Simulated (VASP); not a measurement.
# BaHg (Fm-3m) in VASP: a series of runs, part 2 of 2

VASP 6.6.1. Earlier steps stand in the parts before.

### 3 Relaxation of cell and atoms, r2SCAN, target pressure 20 GPa, at which the enthalpy is minimised

The input, POSCAR:

```
BaHg
1.0
    0.0000000000      3.4000000000      3.4000000000
    3.4000000000      0.0000000000      3.4000000000
    3.4000000000      3.4000000000      0.0000000000
Ba Hg
1 1
Direct
    0.0000000000      0.0000000000      0.0000000000
    0.5000000000      0.5000000000      0.5000000000
```

The input, INCAR.step1:

```
PREC = Accurate
ENCUT = 600
ISMEAR = -1
SIGMA = 0.05
LREAL = F
LASPH = T
NELM = 100
GGA = PE
ALGO = Normal
EDIFF = 1E-4
LWAVE = T
LCHARG = F
```

The input, INCAR.step2:

```
PREC = Accurate
ENCUT = 600
EDIFF = 1E-6
ISMEAR = -1
SIGMA = 0.05
LREAL = F
LASPH = T
NELM = 100
ALGO = Normal
ISIF = 3
LWAVE = F
LCHARG = F
METAGGA = R2SCAN
LMIXTAU = T
IBRION = 2
NSW = 80
EDIFFG = -0.03
PSTRESS = 200.0
ISTART = 1
```

The input, KPOINTS:

```
Automatic mesh
0
Gamma
  5 5 5
```

Potentials or basis: VASP PAW PBE potentials, release 64 (Ba_sv, Hg).

Run with:

```sh
cat potpaw_PBE.64/Ba_sv/POTCAR potpaw_PBE.64/Hg/POTCAR > POTCAR
cp INCAR.step1 INCAR
mpirun -np 1 vasp_std > vasp.out
cp INCAR.step2 INCAR
mpirun -np 1 vasp_std > vasp.out
```

OUTCAR:

```text
PREC = Accurate
   ENCUT = 600
   EDIFF = 1E-6
   ISMEAR = -1
   LREAL = F
   LASPH = T
   NELM = 100
   ISIF = 3
   METAGGA = R2SCAN
   IBRION = 2
   NSW = 80
   EDIFFG = -0.03
   PSTRESS = 200.0
   ISTART = 1

 ion  position               nearest neighbor table
   1  0.000  0.000  0.000-   2 3.40   2 3.40   2 3.40   2 3.40   2 3.40   2 3.40
   2  0.500  0.500  0.500-   1 3.40   1 3.40   1 3.40   1 3.40   1 3.40   1 3.40

  LATTYP: Found a face centered cubic cell.
 ALAT       =     6.8000000000

  Lattice vectors:

 A1 = (   0.0000000000,   3.4000000000,   3.4000000000)
 A2 = (   3.4000000000,   0.0000000000,   3.4000000000)
 A3 = (   3.4000000000,   3.4000000000,   0.0000000000)

Analysis of symmetry for initial positions (statically):
[... 148 lines left out ...]

--------------------------------------- Ionic step        1  -------------------------------------------

 number of electron      21.9999999 magnetization

 Free energy of the ion-electron system (eV)
  ---------------------------------------------------
  ext. energy  EPLUGINS =         0.00000000
  ---------------------------------------------------
  free energy    TOTEN  =       -76.57467946 eV

  energy without entropy =      -76.54932088  energy(sigma->0) =      -76.56200017

 E-fermi :   2.5366     XC(G=0):  -9.2038

 val. band max:        2.4943006132   @ k =  -0.4000   0.4000   0.0000
 cond. band min:       2.6239192043   @ k =  -0.4000   0.4000   0.2000
 fundamental gap:      0.1296185911
 Fermi energy:         2.5365561951
[... 516 lines left out ...]
--------------------------------------- Ionic step        5  -------------------------------------------

 number of electron      22.0000000 magnetization

 Free energy of the ion-electron system (eV)
  ---------------------------------------------------
  ext. energy  EPLUGINS =         0.00000000
  ---------------------------------------------------
  free energy    TOTEN  =       -75.28760000 eV

  energy without entropy =      -75.25885733  energy(sigma->0) =      -75.27322866

 E-fermi :   4.4134     XC(G=0): -10.6149

 val. band max:        4.3628604685   @ k =   0.2000   0.2000   0.0000
 cond. band min:       4.5068392420   @ k =  -0.4000   0.2000   0.0000
 fundamental gap:      0.1439787735
 Fermi energy:         4.4133664641
[... 211 lines left out ...]
  energy  without entropy=      -75.2588573304  energy(sigma->0) =      -75.27322866

  enthalpy is  TOTEN    =       -68.0635422701 eV   P V=        7.2240577294

 reached required accuracy - stopping structural energy minimisation
```

Wall time 4.3 min (1 thread of Intel Xeon Platinum 8488C (Sapphire Rapids), shared host); peak memory 0.28 GiB.

Results:

- Free energy: -75.2876 eV
- Relaxed volume: 28.94 Å³/atom
- Relaxed cell: a = 4.342 Å, b = 4.342 Å, c = 4.342 Å, α = 60.00°, β = 60.00°, γ = 60.00°
- Space group after relaxing (to 0.05 Å): Fm-3m (No. 225)
- Energy change on relaxing (the enthalpy is what falls): +643.5 meV/atom
- Ionic steps: 5
- Pressure after relaxing: 20.0 GPa
- Band gap on the k mesh: none (metal or under the smearing width)

The path:
```csv
step,energy change (eV),largest force (eV/Å),pressure (GPa),volume (Å³)
1,0.0000,0.0000,3.06,78.61
2,6.3373,0.0000,90.46,40.17
3,1.0880,0.0000,17.72,59.56
4,1.2028,0.0000,19.04,58.56
5,1.2871,0.0000,20.05,57.87
```

Final structure:
```yaml
crystal:
  lattice:
    - [0.00000, 3.07004, 3.07004]
    - [3.07004, 0.00000, 3.07004]
    - [3.07004, 3.07004, 0.00000]
  atoms:
    - { symbol: Ba, position: [0.00000, 0.00000, 0.00000] }
    - { symbol: Hg, position: [0.50000, 0.50000, 0.50000] }
```

Caveat: the cell is relaxed towards a set pressure, so the enthalpy falls and the energy may rise; the volume moved by over 15 % at a fixed basis, so the end points are rough; the PAW data sets were made with another functional, which shifts forces and pressure a little.

### 4 Relaxation of cell and atoms, r2SCAN, target pressure 30 GPa, at which the enthalpy is minimised

POSCAR is that of step 3.

The input, INCAR.step1:

```
SYSTEM = BaHg
PREC = Accurate
ENCUT = 600
ISMEAR = -1
SIGMA = 0.05
LREAL = .False.
LASPH = .True.
NELM = 80
GGA = PE
ALGO = Normal
EDIFF = 1E-4
LWAVE = .True.
LCHARG = .False.
```

The input, INCAR.step2:

```
SYSTEM = BaHg
PREC = Accurate
ENCUT = 600
EDIFF = 1E-6
ISMEAR = -1
SIGMA = 0.05
LREAL = .False.
LASPH = .True.
NELM = 80
ALGO = Normal
ISIF = 3
LWAVE = .False.
LCHARG = .False.
METAGGA = R2SCAN
LMIXTAU = .True.
IBRION = 2
NSW = 80
EDIFFG = -0.03
PSTRESS = 300.0
ISTART = 1
```

The input, KPOINTS:

```
regular mesh
0
Gamma
  5 5 5
  0 0 0
```

Run with:

```sh
cat potpaw_PBE.64/Ba_sv/POTCAR potpaw_PBE.64/Hg/POTCAR > POTCAR
cp INCAR.step1 INCAR
mpirun -np 1 vasp_std > vasp.out
cp INCAR.step2 INCAR
mpirun -np 1 vasp_std > vasp.out
```

Wall time 9.7 min (1 thread of Intel Xeon Platinum 8488C (Sapphire Rapids), shared host); peak memory 0.29 GiB.

Results (log left out):

| Quantity | Value |
| --- | --- |
| Free energy | -74.5218 eV |
| Relaxed volume | 26.44 Å³/atom |
| Relaxed cell | a = 4.213 Å, b = 4.213 Å, c = 4.213 Å, α = 60.00°, β = 60.00°, γ = 60.00° |
| Space group after relaxing (to 0.05 Å) | Fm-3m (No. 225) |
| Energy change on relaxing (the enthalpy is what falls) | +1026.5 meV/atom |
| Ionic steps | 18 |
| Pressure after relaxing | 30.0 GPa |
| Band gap on the k mesh | none (metal or under the smearing width) |

The path:
```tsv
step	energy change (eV)	largest force (eV/Å)	pressure (GPa)	volume (Å³)
1	0.0000	0.0000	3.06	78.61
2	27.6820	0.0000	476.13	24.84
3	1.3244	0.0000	20.51	57.58
4	1.5956	0.0000	23.96	55.62
5	2.0950	0.0000	30.49	52.66
6	2.0104	0.0000	29.49	53.11
7	2.0118	0.0000	29.38	53.11
8	2.0157	0.0000	29.43	53.09
9	2.0158	0.0000	29.44	53.09
10	2.0158	0.0000	29.44	53.09
11	2.0160	0.0000	29.44	53.08
12	2.0163	0.0000	29.44	53.08
13	2.0168	0.0000	29.44	53.08
14	2.0180	0.0000	29.47	53.07
15	2.0203	0.0000	29.49	53.06
16	2.0249	0.0000	29.55	53.04
17	2.0342	0.0000	29.69	52.99
18	2.0529	0.0000	29.97	52.89
```

Final structure:
```
Ba Hg
1.0
     0.00000    2.97921    2.97921
     2.97921    0.00000    2.97921
     2.97921    2.97921    0.00000
Ba Hg
1 1
Direct
  0.00000 0.00000 0.00000
  0.50000 0.50000 0.50000
```

Levels at points of the mesh, in eV from the Fermi level:
```
           k point  band 7  band 8  band 9  band 10  band 11  band 12  band 13  band 14  band 15
(0.00, 0.00, 0.00)   -9.41   -9.41   -9.41    -7.56     2.63     2.63     2.63     4.90     4.90
```

Caveat: the cell is relaxed towards a set pressure, so the enthalpy falls and the energy may rise; the volume moved by over 15 % at a fixed basis, so the end points are rough; the PAW data sets were made with another functional, which shifts forces and pressure a little. The run has no spin-orbit coupling, so splittings on Ba, Hg are missing.

### 5 The runs side by side

```csv
cell,target pressure,gap on the mesh (eV),pressure (GPa)
relaxed to 10 GPa,10 GPa,none,9.9
relaxed to 20 GPa,20 GPa,none,20.0
relaxed to 30 GPa,30 GPa,none,30.0
```

Alike in all rows: task relaxation of cell and atoms; level r2SCAN; potentials or basis VASP PAW PBE potentials, release 64 (Ba_sv, Hg); no spin polarisation; k mesh 5 × 5 × 5; cutoff (eV) 600; smearing fermi-dirac 0.05 eV.

Caveats: the cell is relaxed towards a set pressure, so the enthalpy falls and the energy may rise; the PAW data sets were made with another functional, which shifts forces and pressure a little; the volume moved by over 15 % at a fixed basis, so the end points are rough (some runs).

Absolute energies hang on the potentials; compare differences alone.
